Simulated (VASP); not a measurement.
# SnSe: structure and properties in VASP, part 2 of 11

What structure and properties does r2SCAN + rVV10 give SnSe, and how near are they to the measured ones? Left out of this account: 1 further run (core levels: core levels are not valid at this level). The start is a computed cell from the Materials Project.

VASP 6.6.1, plane waves and PAW; the level of theory is named at each step.

So far: Set-up; Full relaxation (r2SCAN + rVV10).

## 2. Full relaxation (r2SCAN + rVV10) (continued)

Level of this step: r2SCAN with rVV10; plane waves and PAW (Sn_d, Se) (VASP).

From OUTCAR (step 2):

```text
ion  position               nearest neighbor table
   1  0.619  0.750  0.377-   8 2.77   6 2.77   6 2.77   3 3.64   3 3.64
   2  0.881  0.250  0.877-   6 2.77   8 2.77   8 2.77   4 3.64   4 3.64
   3  0.381  0.250  0.623-   5 2.77   7 2.77   7 2.77   1 3.64   1 3.64
   4  0.119  0.750  0.123-   7 2.77   5 2.77   5 2.77   2 3.64   2 3.64
   5  0.149  0.250  0.509-   3 2.77   4 2.77   4 2.77
   6  0.649  0.250  0.991-   2 2.77   1 2.77   1 2.77
   7  0.351  0.750  0.009-   4 2.77   3 2.77   3 2.77
   8  0.851  0.750  0.491-   1 2.77   2 2.77   2 2.77

  LATTYP: Found a simple orthorhombic cell.
 ALAT       =     4.1262509500
 B/A-ratio  =     1.1392684320
 C/A-ratio  =     2.8268902307

 Subroutine GETGRP returns: Found  8 space group operations
 (whereof  2 operations were pure point group operations)

The static configuration has the point symmetry S_2 .
 The point group associated with its full space group is D_2h.

 Found     32 irreducible k-points:

   k-points           NKPTS =     32   k-points in BZ     NKDIM =     32   number of bands    NBANDS=     49

   dimension x,y,z NGX =    80 NGY =   28 NGZ =   32
   dimension x,y,z NGXF=   160 NGYF=   56 NGZF=   64

   ENCUT  =  400.0 eV  29.40 Ry    5.42 a.u.  19.02  6.73  7.67*2*pi/ulx,y,z

   NELECT =      80.0000    total number of electrons

 k-points in reciprocal lattice and weights: Automatic mesh
   0.00000000  0.00000000  0.00000000       0.008
   0.33333333  0.00000000  0.00000000       0.016
   0.00000000  0.14285714  0.00000000       0.016
   0.33333333  0.14285714  0.00000000       0.032
   0.00000000  0.28571429  0.00000000       0.016
   0.33333333  0.28571429  0.00000000       0.032
   0.00000000  0.42857143  0.00000000       0.016
   0.33333333  0.42857143  0.00000000       0.032
   0.00000000  0.00000000  0.16666667       0.016
[...]
0.00000000  0.42857143  0.50000000       0.016
   0.33333333  0.42857143  0.50000000       0.032

 average (electrostatic) potential at core
       1-107.3221       2-107.3221       3-107.3221       4-107.3221       5 -57.3050
       6 -57.3050       7 -57.3050       8 -57.3050

 E-fermi :   5.3189

 k-point     1 :       0.0000    0.0000    0.0000
  band No.  band energies     occupation
    ...
     36       3.0433      2.00000
     37       3.4024      2.00000
     38       4.0155      2.00000
     39       4.2232      2.00000
     40       4.6555      2.00000
     41       6.0584      0.00000
     42       8.0068      0.00000
     43       8.1119      0.00000
     44       8.1925      0.00000
     45       8.3917      0.00000
    ...

 k-point     2 :       0.3333    0.0000    0.0000
  band No.  band energies     occupation
    ...
     36       2.9926      2.00000
     37       3.2027      2.00000
     38       3.2822      2.00000
     39       4.3706      2.00000
     40       4.5866      2.00000
     41       7.1427      0.00000
     42       7.8161      0.00000
     43       7.9133      0.00000
     44       8.1527      0.00000
     45       8.7722      0.00000
    ...

 k-point     3 :       0.0000    0.1429    0.0000
  band No.  band energies     occupation
    ...
     36       3.1054      2.00000
     37       3.2748      2.00000
     38       4.2437      2.00000
     39       4.3311      2.00000
     40       4.5630      2.00000
     41       6.2188      0.00000
     42       7.3807      0.00000
     43       8.0859      0.00000
     44       8.3534      0.00000
     45       8.4638      0.00000
    ...

  Total        0.0273291     -0.0078430      0.0021565      0.0000000      0.0000000      0.0000000
  in kB        0.2007803     -0.0576204      0.0158435      0.0000000      0.0000000      0.0000000
  external PRESSURE =       0.0530011 kB  Pullay stress =       0.0000000 kB

  energy-cutoff  :      400.00
  volume of cell :      218.08
      direct lattice vectors                 reciprocal lattice vectors
    11.536030058  0.000000000  0.000000000     0.086684934  0.000000000  0.000000000
     0.000000000  4.122095481 -0.000000000     0.000000000  0.242595060  0.000000000
     0.000000000 -0.000000000  4.586069316     0.000000000  0.000000000  0.218051654

 POSITION                                       TOTAL-FORCE (eV/Angst)
 -----------------------------------------------------------------------------------
      7.12398      3.09157      1.75266         0.007252     -0.000000      0.003297
     10.18006      1.03052      4.04570        -0.007252     -0.000000      0.003297
      4.41205      1.03052      2.83341        -0.007252      0.000000     -0.003297
      1.35597      3.09157      0.54037         0.007252      0.000000     -0.003297
      1.68992      1.03052      2.36420        -0.001513      0.000000     -0.001029
      7.45793      1.03052      4.51491        -0.001513     -0.000000      0.001029
      4.07810      3.09157      0.07116         0.001513      0.000000     -0.001029
      9.84611      3.09157      2.22187         0.001513     -0.000000      0.001029
 -----------------------------------------------------------------------------------
    total drift:                               -0.000000     -0.000000     -0.000000

  FREE ENERGIE OF THE ION-ELECTRON SYSTEM (eV)
  ---------------------------------------------------
  free  energy   TOTEN  =      -157.7966274977 eV

  energy  without entropy=     -157.7966274977  energy(sigma->0) =     -157.79662750

 reached required accuracy - stopping structural energy minimisation

 total charge
# of ion       s       p       d       tot
------------------------------------------
    1        1.314   0.784   9.991  12.089
    2        1.314   0.784   9.991  12.089
    3        1.314   0.784   9.991  12.089
    4        1.314   0.784   9.991  12.089
    5        1.466   2.378   0.025   3.869
    6        1.466   2.378   0.025   3.869
    7        1.466   2.378   0.025   3.869
    8        1.466   2.378   0.025   3.869
--------------------------------------------------
tot         11.119  12.646  40.064  63.829

[... 3 further parts left out ...]
```

CONTCAR:

```
SnSe
   1.00000000000000
    11.5360300576657391    0.0000000000000000    0.0000000000000000
     0.0000000000000000    4.1220954806066974   -0.0000000000000000
     0.0000000000000000   -0.0000000000000000    4.5860693155842993
  Sn              Se
     4     4
Direct
     0.6175420852208059    0.7500000000000000    0.3821711671276334
     0.8824579147791941    0.2500000000000000    0.8821711671276334
     0.3824579147791941    0.2500000000000000    0.6178288328723666
     0.1175420852208059    0.7500000000000000    0.1178288328723665
     0.1464903121465266    0.2500000000000000    0.5155170546687731
     0.6464903121465265    0.2500000000000000    0.9844829453312269
     0.3535096878534734    0.7500000000000000    0.0155170546687730
     0.8535096878534735    0.7500000000000000    0.4844829453312270
```

The gap is read on the k-mesh alone, so it is an upper bound where the band edges lie off the mesh. The PAW data sets were made with PBE, which is usual practice but a small mismatch for other functionals. The run keeps the 8 symmetry operations of its start, so it cannot find a distortion of lower symmetry.

The steps of the relaxation:

```csv
step,energy less that of the first step (eV),largest force (eV/Å),pressure (GPa),volume (Å³)
1,0.0000,0.0438,-0.85,226.26
2,-0.0105,0.1560,0.27,221.37
3,-0.0110,0.1311,0.04,222.26
4,-0.0165,0.0977,0.04,221.41
5,-0.0245,0.0275,0.03,218.87
6,-0.0246,0.0230,0.04,218.54
7,-0.0263,0.0200,-0.05,218.65
8,-0.0268,0.0312,-0.13,218.75
9,-0.0269,0.0304,0.17,217.52
10,-0.0273,0.0166,0.02,218.11
11,-0.0274,0.0103,0.00,218.14
12,-0.0274,0.0065,-0.01,218.17
13,-0.0275,0.0071,0.00,218.15
14,-0.0277,0.0080,0.01,218.08
```

```csv
"conventional cell, symmetrised",before,after,change
a (Å),11.664,11.536,-1.1 %
b (Å),4.126,4.122,-0.1 %
c (Å),4.701,4.586,-2.4 %
volume (Å³/atom),28.28,27.26,-3.6 %
```

The atoms that moved most (Å, as changes of fractional coordinates times the final cell):

```
atom      dx     dy      dz  length
 Se5  -0.024  0.000   0.029   0.038
 Se6  -0.024  0.000  -0.029   0.038
 Se7   0.024  0.000   0.029   0.038
 Se8   0.024  0.000  -0.029   0.038
 Sn3   0.014  0.000  -0.026   0.029
 Sn4  -0.014  0.000  -0.026   0.029
 Sn2   0.014  0.000   0.026   0.029
 Sn1  -0.014  0.000   0.026   0.029
```

Final coordinates:

```xyz
8
Lattice="11.5360 0.0000 0.0000 0.0000 4.1221 0.0000 0.0000 0.0000 4.5861" Properties=species:S:1:pos:R:3 pbc="T T T"
Sn    7.1240    3.0916    1.7527
Sn   10.1801    1.0305    4.0457
Sn    4.4120    1.0305    2.8334
Sn    1.3560    3.0916    0.5404
Se    1.6899    1.0305    2.3642
Se    7.4579    1.0305    4.5149
Se    4.0781    3.0916    0.0712
Se    9.8461    3.0916    2.2219
```

Numbers from this step:

```
electrons                       : 80
bands                           : 49
irreducible k-points            : 32
symmetry operations             : 8
free energy (TOTEN)             : -157.7966 eV
Fermi energy                    : 5.319 eV
pressure                        : 0.005300 GPa
metallic                        : no
valence top at k                : 0, 0, 0.3333
conduction bottom at k          : 0, 0.2857, 0
least direct gap at k           : 0, 0.2857, 0
SCF cycles over all ionic steps : 102
gap on the k-mesh               : 0.984 eV
least direct gap on the k-mesh  : 1.200 eV
```

It ends with a largest force of 0.008 eV/Å and a pressure of 0.01 GPa.

## 3. Second relaxation

A relaxation keeps the plane waves of the cell it began with, so it is repeated from the new cell, on a basis made for it.

The input, INCAR:

```
SYSTEM = SnSe
PREC = Accurate
ENCUT = 400
EDIFF = 1E-06
NELM = 100
ISMEAR = 0
SIGMA = 0.05
LREAL = .FALSE.
ALGO = Normal
METAGGA = R2SCAN
LUSE_VDW = .TRUE.
IVDW_NL = 2
BPARAM = 11.95
CPARAM = 0.0093
LASPH = .TRUE.
NBANDS = 49
LORBIT = 11
LWAVE = .FALSE.
LCHARG = .FALSE.
KPAR = 4
IBRION = 2
NSW = 60
ISIF = 3
EDIFFG = -0.01
```

The input, POSCAR:

```
SnSe
1.0
   11.5360300577      0.0000000000      0.0000000000
    0.0000000000      4.1220954806      0.0000000000
    0.0000000000      0.0000000000      4.5860693156
Sn Se
4 4
Direct
    0.6175420852      0.7500000000      0.3821711671
    0.8824579148      0.2500000000      0.8821711671
    0.3824579148      0.2500000000      0.6178288329
    0.1175420852      0.7500000000      0.1178288329
    0.1464903121      0.2500000000      0.5155170547
    0.6464903121      0.2500000000      0.9844829453
    0.3535096879      0.7500000000      0.0155170547
    0.8535096879      0.7500000000      0.4844829453
```

The input, KPOINTS:

```
Automatic mesh
0
Gamma
3 7 6
0 0 0
```

The projector-augmented-wave data sets are Sn_d and Se (PBE family, release 64).

Launch:

```bash
$ mpirun -np 4 vasp_std
```

What it wrote:

```text
[banner, memory and clock lines left out]
running    4 mpi-ranks, on    1 nodes
 distrk:  each k-point on    1 cores,    4 groups
 distr:  one band on    1 cores,    1 groups

 POSCAR found type information on POSCAR SnSe
 POSCAR found :  2 types and       8 ions
 [... a notice as in an earlier step ...]

 [... a notice as in an earlier step ...]

 LDA part: xc-table for (None), standard interpolation
 POSCAR, INCAR and KPOINTS ok, starting setup
 FFT: planning ... GRIDC
 FFT: planning ... GRID_SOFT
 FFT: planning ... GRID
 WAVECAR not read
 entering main loop
       N       E                     dE             d eps       ncg     rms          rms(c)
Total rVV10 correction in eV:      1.9503505    88.0370346
Total rVV10 correction in eV:      1.9503505    88.0370346
Total rVV10 correction in eV:      1.9503505    88.0370346
Total rVV10 correction in eV:      1.9503505    88.0370346
DAV:   1     0.684388849184E+03    0.68439E+03   -0.32844E+04  3296   0.182E+03
DAV:   2    -0.324146474216E+02   -0.71680E+03   -0.69614E+03  3152   0.536E+02
DAV:   3    -0.162490027072E+03   -0.13008E+03   -0.12412E+03  3787   0.194E+02
DAV:   4    -0.170946531137E+03   -0.84565E+01   -0.83217E+01  3676   0.514E+01
DAV:   5    -0.171241918945E+03   -0.29539E+00   -0.29484E+00  3855   0.994E+00    0.769E+00
Total rVV10 correction in eV:      1.9754717    88.0370353
Total rVV10 correction in eV:      1.9754717    88.0370353
Total rVV10 correction in eV:      1.9754717    88.0370353
Total rVV10 correction in eV:      1.9754717    88.0370353
DAV:   6    -0.157722733723E+03    0.13519E+02   -0.43057E+00  4289   0.190E+01    0.521E+00
Total rVV10 correction in eV:      2.0066200    88.0370353
Total rVV10 correction in eV:      2.0066200    88.0370353
Total rVV10 correction in eV:      2.0066200    88.0370353
Total rVV10 correction in eV:      2.0066200    88.0370353
DAV:   7    -0.157774311608E+03   -0.51578E-01   -0.88033E-01  3948   0.394E+00    0.191E+00
Total rVV10 correction in eV:      2.0123120    88.0370353
Total rVV10 correction in eV:      2.0123120    88.0370353
Total rVV10 correction in eV:      2.0123120    88.0370353
Total rVV10 correction in eV:      2.0123120    88.0370353
DAV:   8    -0.157789012091E+03   -0.14700E-01   -0.43530E-02  3983   0.150E+00    0.599E-01
Total rVV10 correction in eV:      2.0154041    88.0370353
Total rVV10 correction in eV:      2.0154041    88.0370353
Total rVV10 correction in eV:      2.0154041    88.0370353
Total rVV10 correction in eV:      2.0154041    88.0370353
DAV:   9    -0.157792902363E+03   -0.38903E-02   -0.10549E-02  3636   0.448E-01    0.233E-01
Total rVV10 correction in eV:      2.0166263    88.0370353
Total rVV10 correction in eV:      2.0166263    88.0370353
Total rVV10 correction in eV:      2.0166263    88.0370353
Total rVV10 correction in eV:      2.0166263    88.0370353
DAV:  10    -0.157793200496E+03   -0.29813E-03   -0.13202E-03  4294   0.287E-01    0.980E-02
Total rVV10 correction in eV:      2.0175903    88.0370353
Total rVV10 correction in eV:      2.0175903    88.0370353
Total rVV10 correction in eV:      2.0175903    88.0370353
Total rVV10 correction in eV:      2.0175903    88.0370353
DAV:  11    -0.157793370650E+03   -0.17015E-03   -0.45834E-04  3664   0.112E-01    0.174E-02
Total rVV10 correction in eV:      2.0176803    88.0370353
Total rVV10 correction in eV:      2.0176803    88.0370353
Total rVV10 correction in eV:      2.0176803    88.0370353
Total rVV10 correction in eV:      2.0176803    88.0370353
DAV:  12    -0.157793375212E+03   -0.45621E-05   -0.48826E-05  4458   0.465E-02    0.122E-02
Total rVV10 correction in eV:      2.0178759    88.0370353
Total rVV10 correction in eV:      2.0178759    88.0370353
Total rVV10 correction in eV:      2.0178759    88.0370353
Total rVV10 correction in eV:      2.0178759    88.0370353
DAV:  13    -0.157793377105E+03   -0.18931E-05   -0.15184E-05  3521   0.222E-02    0.286E-03
Total rVV10 correction in eV:      2.0178607    88.0370353
Total rVV10 correction in eV:      2.0178607    88.0370353
Total rVV10 correction in eV:      2.0178607    88.0370353
Total rVV10 correction in eV:      2.0178607    88.0370353
DAV:  14    -0.157793376624E+03    0.48149E-06   -0.10713E-06  2137   0.738E-03
Total rVV10 correction in eV:      2.0178494    88.0370353
Total rVV10 correction in eV:      2.0178494    88.0370353
Total rVV10 correction in eV:      2.0178494    88.0370353
Total rVV10 correction in eV:      2.0178494    88.0370353
Total rVV10 correction in eV:      2.0178572    88.0370353
Total rVV10 correction in eV:      2.0178572    88.0370353
Total rVV10 correction in eV:      2.0178572    88.0370353
Total rVV10 correction in eV:      2.0178572    88.0370353
   1 F= -.15779338E+03 E0= -.15779338E+03  d E =-.157793E+03
 curvature:   0.00 expect dE= 0.000E+00 dE for cont linesearch  0.000E+00
 trial: gam= 0.00000 g(F)=  0.168E-04 g(S)=  0.325E-04 ort = 0.000E+00 (trialstep = 0.100E+01)
 search vector abs. value=  0.493E-04
 reached required accuracy - stopping structural energy minimisation
```

Elapsed: 3 min, on 4 MPI ranks of Intel Xeon 6975P-C (Granite Rapids), shared host; peak memory 2.5 GiB; 12 min of CPU time.

Parts of OUTCAR (step 3):

```text
  LATTYP: Found a simple orthorhombic cell.
 ALAT       =     4.1220954806
 B/A-ratio  =     1.1125577603
 C/A-ratio  =     2.7985839028

 Found     32 irreducible k-points:

   dimension x,y,z NGX =    80 NGY =   28 NGZ =   30
   dimension x,y,z NGXF=   160 NGYF=   56 NGZF=   60

   ENCUT  =  400.0 eV  29.40 Ry    5.42 a.u.  18.81  6.72  7.48*2*pi/ulx,y,z

   NELECT =      80.0000    total number of electrons

 E-fermi :   5.3202

 k-point     1 :       0.0000    0.0000    0.0000
  band No.  band energies     occupation
    ...
     36       3.0432      2.00000
     37       3.4024      2.00000
     38       4.0155      2.00000
     39       4.2233      2.00000
     40       4.6556      2.00000
     41       6.0585      0.00000
     42       8.0066      0.00000
     43       8.1117      0.00000
     44       8.1922      0.00000
     45       8.3915      0.00000
    ...

 k-point     2 :       0.3333    0.0000    0.0000
  band No.  band energies     occupation
    ...
     36       2.9926      2.00000
     37       3.2027      2.00000
     38       3.2822      2.00000
     39       4.3707      2.00000
     40       4.5866      2.00000
     41       7.1427      0.00000
     42       7.8159      0.00000
     43       7.9131      0.00000
     44       8.1525      0.00000
     45       8.7719      0.00000
    ...

  Total       -0.0146595     -0.0512714     -0.0504899      0.0000000      0.0000000      0.0000000
  in kB       -0.1077000     -0.3766783     -0.3709369      0.0000000      0.0000000      0.0000000
  external PRESSURE =      -0.2851051 kB  Pullay stress =       0.0000000 kB

  energy-cutoff  :      400.00
  volume of cell :      218.08
      direct lattice vectors                 reciprocal lattice vectors
    11.536030058  0.000000000  0.000000000     0.086684934  0.000000000  0.000000000
     0.000000000  4.122095481  0.000000000     0.000000000  0.242595060  0.000000000
     0.000000000  0.000000000  4.586069316     0.000000000  0.000000000  0.218051654

 POSITION                                       TOTAL-FORCE (eV/Angst)
 -----------------------------------------------------------------------------------
      7.12398      3.09157      1.75266         0.006561     -0.000000      0.006405
     10.18006      1.03052      4.04570        -0.006561      0.000000      0.006405
      4.41205      1.03052      2.83341        -0.006561     -0.000000     -0.006405
      1.35597      3.09157      0.54037         0.006561      0.000000     -0.006405
      1.68992      1.03052      2.36420        -0.001617      0.000000     -0.000700
      7.45793      1.03052      4.51491        -0.001617      0.000000      0.000700
      4.07810      3.09157      0.07116         0.001617     -0.000000     -0.000700
      9.84611      3.09157      2.22187         0.001617     -0.000000      0.000700
 -----------------------------------------------------------------------------------
    total drift:                               -0.000000     -0.000000      0.000000

  FREE ENERGIE OF THE ION-ELECTRON SYSTEM (eV)
  ---------------------------------------------------
  free  energy   TOTEN  =      -157.7933766235 eV

  energy  without entropy=     -157.7933766235  energy(sigma->0) =     -157.79337662

 total charge
# of ion       s       p       d       tot
------------------------------------------
    1        1.314   0.784   9.991  12.089
    2        1.314   0.784   9.991  12.089
    3        1.314   0.784   9.991  12.089
    4        1.314   0.784   9.991  12.089
    5        1.466   2.378   0.025   3.869
    6        1.466   2.378   0.025   3.869
    7        1.466   2.378   0.025   3.869
    8        1.466   2.378   0.025   3.869
--------------------------------------------------
tot         11.119  12.646  40.063  63.829

[... 5 parts as in an earlier step ...]

[... 6 further parts left out ...]
```

Little changed from the start: no atom moved by 0.005 Å and no cell edge by 0.1 %.

Numbers from this step:

* free energy (TOTEN): -157.7934 eV
* Fermi energy: 5.320 eV
* pressure: -0.02851 GPa
* SCF cycles over all ionic steps: 14

It ends with a largest force of 0.009 eV/Å and a pressure of -0.03 GPa. The volume moved by under 0.01 %: the run met its threshold at the first step.

(Part 2 of 11 ends here.)

[Lines on the potential files, build, host, timing and source positions are cut from VASP's logs without a mark.]

[Logs are printed without paths, hosts, clocks, repeated set-up lines and the standing remarks that a program may print on its own settings, such as how far it seeks lower states.]

[Hosts, paths, dates, database ids (printed as entryN), source tags and the programs' standing remarks are cut or masked in the printed files.]

[A measured line is paired with the nearest computed mode of its activity, which favours agreement.]

[In band tables of VASP the shares of atoms and orbitals are scaled to a sum of 1 inside the atoms' spheres.]
